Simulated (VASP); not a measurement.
Computed with r2SCAN meta-GGA, VASP's PBE PAW potentials (set 64) (plane waves; VASP).

VASP input:

KPOINTS:
```
Automatic mesh
0
Gamma
4 4 4
0 0 0
```

**INCAR**
```
SYSTEM = Ga2O3
PREC = Accurate
ENCUT = 400
EDIFF = 1E-6
NELM = 100
ALGO = Normal
LREAL = .FALSE.
LASPH = .TRUE.
ISMEAR = -1
SIGMA = 0.01
METAGGA = R2SCAN
LMIXTAU = .TRUE.
LMAXMIX = 4
LWAVE = .FALSE.
LCHARG = .FALSE.
ISIF = 2
```

**POSCAR**
```
Ga2O3
1
    2.4987000000     1.4426250000     4.4835500000
   -2.4987000000     1.4426250000     4.4835500000
    0.0000000000    -2.8852500000     4.4835500000
Ga O
4 6
Direct
  0.8533040000   0.8578360000   0.8240950000
  0.1624430000   0.1498470000   0.1255940000
  0.6584730000   0.6432900000   0.6508530000
  0.3380270000   0.3538680000   0.3630300000
  0.7641460000   0.4254900000   0.0717750000
  0.2537470000   0.5295350000   0.9604700000
  0.0354870000   0.7807840000   0.4591150000
  0.9398230000   0.2705490000   0.5417440000
  0.4634820000   0.0357480000   0.7393800000
  0.5310690000   0.9530550000   0.2639430000
```

POTCAR, in this order: Ga_d O (PBE.64 set). Program: vasp_std.

What VASP printed:

### OSZICAR
```
       N       E                     dE             d eps       ncg     rms          rms(c)
DAV:   1     0.105399397550E+04    0.10540E+04   -0.35656E+04  4360   0.279E+03
DAV:   2     0.949055318621E+02   -0.95909E+03   -0.92069E+03  4080   0.737E+02
DAV:   3    -0.111898854970E+03   -0.20680E+03   -0.20128E+03  4288   0.241E+02
DAV:   4    -0.127059189614E+03   -0.15160E+02   -0.15046E+02  4912   0.722E+01
DAV:   5    -0.127465255062E+03   -0.40607E+00   -0.40503E+00  4612   0.118E+01    0.157E+01
DAV:   6    -0.104425495926E+03    0.23040E+02   -0.19836E+01  6216   0.642E+01    0.471E+00
DAV:   7    -0.100006785177E+03    0.44187E+01   -0.37311E+00  4216   0.145E+01    0.313E+00
DAV:   8    -0.110397766763E+03   -0.10391E+02   -0.35831E+00  5688   0.282E+01    0.164E+00
DAV:   9    -0.100509611990E+03    0.98882E+01   -0.12494E+00  4480   0.140E+01    0.491E-01
DAV:  10    -0.101236468845E+03   -0.72686E+00   -0.50309E-01  4052   0.586E+00    0.353E-01
DAV:  11    -0.101256463947E+03   -0.19995E-01   -0.86288E-02  4200   0.305E+00    0.178E-01
DAV:  12    -0.101272194299E+03   -0.15730E-01   -0.16618E-02  5520   0.155E+00    0.697E-02
DAV:  13    -0.101266643478E+03    0.55508E-02   -0.86260E-03  3980   0.942E-01    0.390E-02
DAV:  14    -0.101272250635E+03   -0.56072E-02   -0.63272E-03  4304   0.685E-01    0.165E-02
DAV:  15    -0.101274448518E+03   -0.21979E-02   -0.81371E-04  4076   0.307E-01    0.110E-02
DAV:  16    -0.101275012277E+03   -0.56376E-03   -0.10231E-04  4408   0.960E-02    0.827E-03
DAV:  17    -0.101275153782E+03   -0.14151E-03   -0.81287E-05  4948   0.124E-01    0.318E-03
DAV:  18    -0.101275155838E+03   -0.20562E-05   -0.13216E-05  5356   0.371E-02    0.222E-03
DAV:  19    -0.101275156684E+03   -0.84532E-06   -0.17823E-06  2728   0.175E-02
   1 F= -.10127516E+03 E0= -.10127516E+03  d E =-.439984E-11
```

**OUTCAR**
```
------------------------ aborting loop because EDIFF is reached ----------------------------------------
  FORCE on cell =-STRESS in cart. coord.  units (eV):
  Direction    XX          YY          ZZ          XY          YZ          ZX
  --------------------------------------------------------------------------------------
  Total       -0.1617077     -1.2049246      2.1860277      1.5716741     -1.1764588     -0.7082416
  in kB       -2.6717777    -19.9080916     36.1181419     25.9676251    -19.4377717    -11.7017598
  external PRESSURE =       4.5127575 kB  Pullay stress =       0.0000000 kB
  volume of cell :       96.97
      direct lattice vectors                 reciprocal lattice vectors
     2.498700000  1.442625000  4.483550000     0.200104054  0.115530139  0.074345849
    -2.498700000  1.442625000  4.483550000    -0.200104054  0.115530139  0.074345849
     0.000000000 -2.885250000  4.483550000     0.000000000 -0.231060278  0.074345849
 POSITION                                       TOTAL-FORCE (eV/Angst)
 -----------------------------------------------------------------------------------
     -0.01132      0.09081     11.36685        -0.178188     -2.177151      3.940231
      0.03147      0.08815      1.96327         0.271092     -0.559429      0.160994
      0.03794      0.00008      8.75465        -0.708502     -0.518399     -2.111761
     -0.03958     -0.04929      4.72981         0.581272      0.919087      0.239887
      0.84620      1.50911      5.65560        -1.731795      0.541767     -1.097212
     -0.68911     -1.64121      7.81820        -1.148233      1.753281      0.800159
     -1.86227     -0.14709      5.71826         2.905081      1.511145     -2.522389
      1.67231      0.18305      7.85570         0.293140     -1.228262      0.485883
      1.06878     -1.41309      5.55337        -1.730080     -0.970554      0.381952
     -1.05442      1.37949      7.83755         1.446213      0.728515     -0.277743
 -----------------------------------------------------------------------------------
    total drift:                               -0.035048      0.015304     -0.000235
  FREE ENERGIE OF THE ION-ELECTRON SYSTEM (eV)
  ---------------------------------------------------
  free  energy   TOTEN  =      -101.2751566835 eV

  energy  without entropy=     -101.2751566835  energy(sigma->0) =     -101.27515668
```
(Selected blocks of OUTCAR.)

At this cut-off the stress carries a Pulay error, which pulls relaxed volumes low.

The structure is a computed database's corundum-type Ga2O3 entry with the atoms displaced at random from their sites, which breaks all symmetry and causes the large forces; how the undisplaced crystal stands against other phases isn't given here. The cell was not relaxed at this level. The run is one of a series of settings (LMIXTAU = .TRUE., METAGGA = R2SCAN, POTCAR Ga_d O (PBE.64 set) against the base run), some of them coarse on purpose.
